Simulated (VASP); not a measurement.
**Hf3WSe2 (an interface model): single point with PBEsol+D3(BJ)**

The system is Hf3WSe2 (an interface model).

```xyz
6
Lattice="3.2404 0.0000 0.0000 -1.6202 2.8063 0.0000 0.0000 0.0000 25.1903" Properties=species:S:1:pos:R:3 pbc="T T T"
Hf    1.6202    0.9354    7.0000
Hf    0.0000    1.8709    9.3063
Hf    1.6202    0.9354   11.7236
Se    0.0000    1.8709   13.7354
Se    0.0000    1.8709   17.1765
W     1.6202    0.9354   15.4982
```

The cell was built by a generator and needn't be a form met in nature.

```
Program             : VASP 6.6.1
Task                : single point
Functional          : PBEsol
Dispersion          : D3(BJ)
Potentials or basis : VASP PAW PBE potentials, release 64 (Hf_pv, Se, W_sv)
Cutoff              : 520 eV
k mesh              : 8 × 8 × 1
Occupations         : methfessel-paxton, width 0.1 eV
Spin                : no spin polarisation
```

```json
{"Largest force": "0.091 eV/Å", "Band gap on the k mesh": "none (metal or under the smearing width)", "Dispersion energy per atom": "-0.418 eV"}
```

Forces on the atoms (eV/Å):
```
Hf   0.000  0.000  0.047
Hf   0.000  0.000 -0.031
Hf   0.000  0.000  0.014
Se   0.000  0.000 -0.091
Se   0.000  0.000  0.037
W    0.000  0.000  0.025
```

Levels at points of the mesh, in eV from the Fermi level:
| k point | band 24 | band 25 | band 26 | band 27 | band 28 | band 29 | band 30 | band 31 | band 32 | band 33 |
| --- | --- | --- | --- | --- | --- | --- | --- | --- | --- | --- |
| (0.00, 0.00, 0.00) | -2.59 | -1.66 | -0.01 | 0.06 | 0.06 | 0.82 | 0.91 | 0.91 | 1.33 | 1.33 |
| (0.50, 0.00, 0.00) | -2.65 | -2.33 | -1.42 | -1.07 | 0.36 | 0.87 | 1.02 | 1.26 | 1.37 | 1.74 |

Run time: 4.2 min on 1 thread of Intel(R) Xeon(R) 6975P-C (Granite Rapids), on a shared host, peak memory 0.36 GiB.

Caveat: the PAW data sets were made with another functional, which shifts forces and pressure a little. Spin-orbit coupling is left out, which matters for the levels of Hf, W.
